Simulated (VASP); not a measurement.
VASP 6.6.1 run: KCdCl3

INCAR

```
ADDGRID = .TRUE.
IBRION = -1
NELM = 70
ENCUT = 520
NSW = 0
LCHARG = .FALSE.
GGA = PE
LREAL = .FALSE.
EDIFF = 1E-7
ISIF = 2
LASPH = .TRUE.
NBANDS = 29
PREC = Accurate
ISYM = -1
ISMEAR = -1
LWAVE = .FALSE.
SIGMA = 0.02
```

KPOINTS

```
KPOINTS created by Atomic Simulation Environment
0
Gamma
4 4 4
0 0 0
```

POSCAR

```
K  Cd Cl
 1.0000000000000000
     5.1909087164597487    0.0000000000000000    0.0000000000000000
    -0.0000000000000000    5.1909087164597487    0.0000000000000000
     0.0000000000000000    0.0000000000000000    5.1909087164597487
 K   Cd  Cl
   1   1   3
Cartesian
 -0.0000000000000000  0.0000000000000000  0.0000000000000000
  2.5954543582298744  2.5954543582298744  2.5954543582298744
  2.5954543582298744  2.5954543582298744  0.0000000000000000
  2.5954543582298744  0.0000000000000000  2.5954543582298744
  0.0000000000000000  2.5954543582298744  2.5954543582298744
```

The recommended PBE PAW datasets give the neutral cell 42 valence electrons.

Command

```
mpirun -np 1 vasp_std
```

OSZICAR

```
N       E                     dE             d eps       ncg     rms          rms(c)
DAV:   1     0.313703007169E+03    0.31370E+03   -0.19695E+04  3712   0.131E+03
DAV:   2     0.717440130457E+01   -0.30653E+03   -0.29801E+03  4644   0.315E+02
DAV:   3    -0.147565887831E+02   -0.21931E+02   -0.21855E+02  4747   0.817E+01
DAV:   4    -0.153631057510E+02   -0.60652E+00   -0.60574E+00  6343   0.114E+01
DAV:   5    -0.153677148435E+02   -0.46091E-02   -0.46084E-02  4915   0.935E-01    0.868E+00
DAV:   6    -0.144245203304E+02    0.94319E+00   -0.17618E+00  4905   0.122E+01    0.722E+00
DAV:   7    -0.143305633899E+02    0.93957E-01   -0.69069E-01  4739   0.460E+00    0.377E+00
DAV:   8    -0.143332324629E+02   -0.26691E-02   -0.12569E-01  4488   0.302E+00    0.742E-01
DAV:   9    -0.143309970621E+02    0.22354E-02   -0.32101E-02  4822   0.168E+00    0.387E-01
DAV:  10    -0.143307233095E+02    0.27375E-03   -0.40213E-03  4752   0.537E-01    0.631E-02
DAV:  11    -0.143308244970E+02   -0.10119E-03   -0.55162E-04  4486   0.178E-01    0.665E-02
DAV:  12    -0.143308279075E+02   -0.34105E-05   -0.11886E-04  4952   0.701E-02    0.142E-02
DAV:  13    -0.143308261166E+02    0.17909E-05   -0.10978E-05  4953   0.251E-02    0.686E-03
DAV:  14    -0.143308263172E+02   -0.20059E-06   -0.15679E-06  4792   0.658E-03    0.272E-03
DAV:  15    -0.143308263183E+02   -0.11119E-08   -0.43320E-08  3820   0.145E-03
   1 F= -.14330826E+02 E0= -.14330826E+02  d E =-.380780E-11
```

From OUTCAR

```
k-points           NKPTS =     64   k-points in BZ     NKDIM =     64   number of bands    NBANDS=     29

   NELECT =      42.0000    total number of electrons

   dimension x,y,z NGX =    40 NGY =   40 NGZ =   40
   dimension x,y,z NGXF=    80 NGYF=   80 NGZF=   80

  energy-cutoff  :      520.00
  volume of cell :      139.87
      direct lattice vectors                 reciprocal lattice vectors
     5.190908716  0.000000000  0.000000000     0.192644497  0.000000000  0.000000000
     0.000000000  5.190908716  0.000000000     0.000000000  0.192644497  0.000000000
     0.000000000  0.000000000  5.190908716     0.000000000  0.000000000  0.192644497

 k-points in reciprocal lattice and weights: KPOINTS created by Atomic Simulation Env
   0.00000000  0.00000000  0.00000000       0.016
   0.25000000  0.00000000  0.00000000       0.016
   0.50000000  0.00000000  0.00000000       0.016
  -0.25000000  0.00000000  0.00000000       0.016
   0.00000000  0.25000000  0.00000000       0.016
   0.25000000  0.25000000  0.00000000       0.016
   0.50000000  0.25000000  0.00000000       0.016
  -0.25000000  0.25000000  0.00000000       0.016
   ...

 E-fermi :  -0.0499

 k-point     1 :       0.0000    0.0000    0.0000
  band No.  band energies     occupation
      1     -28.9195      2.00000
      2     -14.2190      2.00000
      3     -13.6568      2.00000
      4     -13.6568      2.00000
      5     -12.3810      2.00000
      6     -12.3810      2.00000
      7     -12.3810      2.00000
      8      -7.0462      2.00000
      9      -7.0462      2.00000
     10      -7.0462      2.00000
     11      -6.7623      2.00000
     12      -6.7623      2.00000
     13      -3.4871      2.00000
     14      -3.4871      2.00000
     15      -3.4871      2.00000
     16      -1.4361      2.00000
     17      -1.4361      2.00000
     18      -1.4361      2.00000
     19      -1.2671      2.00000
     20      -1.2671      2.00000
     21      -1.2671      2.00000
     22       1.3176      0.00000
     23       4.4663      0.00000
     24       6.3688      0.00000
     25       6.3688      0.00000
     26       7.4114      0.00000
     27       7.4114      0.00000
     28       7.4114      0.00000
     29      10.5614      0.00000

 k-point     2 :       0.2500    0.0000    0.0000
  band No.  band energies     occupation
      1     -28.9194      2.00000
      2     -14.1463      2.00000
      3     -13.6835      2.00000
      4     -13.6542      2.00000
      5     -12.3799      2.00000
      6     -12.3799      2.00000
      7     -12.3658      2.00000
      8      -7.1640      2.00000
      9      -7.0672      2.00000
     10      -7.0672      2.00000
     11      -7.0458      2.00000
     12      -6.7620      2.00000
     13      -3.3929      2.00000
     14      -3.3929      2.00000
     15      -3.1785      2.00000
     16      -1.7335      2.00000
     17      -1.5230      2.00000
     18      -1.4891      2.00000
     19      -1.4891      2.00000
     20      -1.3206      2.00000
     21      -1.3206      2.00000
     22       2.4636      0.00000
     23       5.0930      0.00000
     24       6.6537      0.00000
     25       6.8943      0.00000
     26       7.6324      0.00000
     27       7.8135      0.00000
     28       7.8135      0.00000
     29       9.6933      0.00000

 ...

  Total        1.1691013      1.1691000      1.1690984     -0.0000002      0.0000003      0.0000005
  in kB       13.3916028     13.3915874     13.3915693     -0.0000028      0.0000029      0.0000061
  external PRESSURE =      13.3915865 kB  Pullay stress =       0.0000000 kB

 POSITION                                       TOTAL-FORCE (eV/Angst)
 -----------------------------------------------------------------------------------
      0.00000      0.00000      0.00000         0.000000      0.000000     -0.000001
      2.59545      2.59545      2.59545         0.000000     -0.000000      0.000000
      2.59545      2.59545      0.00000         0.000000     -0.000000     -0.000000
      2.59545      0.00000      2.59545        -0.000001      0.000000      0.000000
      0.00000      2.59545      2.59545        -0.000000     -0.000000      0.000000
 -----------------------------------------------------------------------------------
    total drift:                               -0.000001     -0.000001      0.000001

  FREE ENERGIE OF THE ION-ELECTRON SYSTEM (eV)
  ---------------------------------------------------
  free  energy   TOTEN  =       -14.3308263183 eV

  energy  without entropy=      -14.3308263183  energy(sigma->0) =      -14.33082632
```

It converged. Results: gap between bands v and c on the k mesh 1.85 eV; least direct gap on the k mesh 2.58 eV; pressure 1.3 GPa. Band v is the last that the valence electrons fill when counted band by band, and c is the next.

On sound settings PBE gives a gap of 1.85 eV on its mesh and a pressure of 1.3 GPa for the intended cell.

The run took about 3.1 min on one core of a shared host (Intel Xeon Platinum 8488C) and held 0.5 GiB at most.
